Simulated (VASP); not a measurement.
All values below come from PBEsol GGA, VASP's PBE PAW potentials (set 64) (plane waves; VASP).

Gaps are without spin-orbit coupling.

```yaml
volume_per_atom: 11.14 Å^3/atom
band gap (over mesh and band path): 2.31 eV
smallest direct gap (over mesh and band path): 2.31 eV
```

Question: Which relaxed crystal gives these values?
A. NaTlO, P6_3mc (186)
B. AlGa3N4, P-43m (215)
C. MgZnS2, P-4m2 (115)
D. BN, P6_3mc (186)

Answer: B, AlGa3N4, P-43m (215)
